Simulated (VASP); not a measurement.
```xyz
2
Lattice="3.0260 0.0000 0.0000 0.0000 3.0686 0.0000 0.0000 0.0000 3.0745" Properties=species:S:1:pos:R:3 pbc="T T T"
Ti     0.0000     0.0000     0.0000
Co     1.5857     1.5343     1.5373
```

The base run (VASP): PBE GGA, plane waves, VASP's PBE PAW potentials (set 64). Numerical set-up: 400 eV cut-off, 11×11×11 Γ-centred mesh, first-order Methfessel-Paxton smearing of 0.10 eV, potentials Ti_sv Co.

One setting is varied; ΔE counts from the base run. The base run took about 30 core-seconds. Costs are core time on shared hosts, one run each; read them as rough ratios.

Pressures at a finite cut-off, here 400 eV, hold a Pulay part, which wasn't tested here.

```csv
setting,cost over the base run,electronic steps,ΔE (meV/atom),pressure (GPa)
PREC = Low,within a factor of 2,15,-2.9,-13.07
PREC = Normal,within a factor of 2,15,0.0,-13.20
LASPH = .FALSE.,within a factor of 2,15,1.8,-13.19
PREC = Single,within a factor of 2,15,0.2,-13.14
base run,reference,15,0.0,-13.20
ADDGRID = .TRUE.,within a factor of 2,15,0.0,-13.21
LREAL = Auto,within a factor of 2,15,0.1,-13.19
```

Left out are runs that failed, have no time on record or changed the cell.

The compound is TiCo in the CsCl type structure. The cell was not relaxed at this level, it is distorted from the ideal structure.
